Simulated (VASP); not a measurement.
Input:

```xyz
1
Lattice="0.0000 1.9992 1.9992 1.9992 0.0000 1.9992 1.9992 1.9992 0.0000" Properties=species:S:1:pos:R:3 pbc="T T T"
Ag     0.0000     0.0000     0.0000
```

Level of theory: LDA (Ceperley-Alder, Perdew-Zunger), VASP's LDA PAW potentials (set 64) (plane waves; VASP). Run with 480 eV cut-off, 18×18×18 Γ-centred mesh, first-order Methfessel-Paxton smearing of 0.10 eV, potentials Ag.

Stress in GPa, positive for a compressed cell; the cube axes lie along x, y and z, and the ions stay on their sites.

| strain | σxx | σyy | σzz |
|---|---|---|---|
| none | 0.59 | 0.59 | 0.59 |
| εzz = +0.5 % | -0.01 | -0.01 | -0.28 |
| εzz = -0.5 % | 1.24 | 1.24 | 1.48 |
| εzz = +1.0 % | -0.58 | -0.58 | -1.15 |
| εzz = -1.0 % | 1.90 | 1.90 | 2.41 |
| εzz = +1.5 % | -1.14 | -1.14 | -1.99 |
| εzz = -1.5 % | 2.58 | 2.58 | 3.38 |
| εzz = +2.0 % | -1.72 | -1.72 | -2.72 |
| εzz = -2.0 % | 3.31 | 3.31 | 4.32 |

Problem. Fit C11 and C12 to these rows, and predict the stress for εzz = +3.0 %.

Solution. Least squares on Δσ_i = −C11 ε_i − C12 (ε_j + ε_k) over all components shown gives C11 = 177 GPa and C12 = 125 GPa, and so σxx, σyy, σzz = -3.16, -3.16, -4.72 GPa. The run gave -2.85, -2.85, -4.05 GPa; the difference holds the non-linear terms and numerical noise.

Left out are shears, moved atoms, failed runs and, from the fit, strains over 2.0 %.

The compound is Ag in the fcc structure.
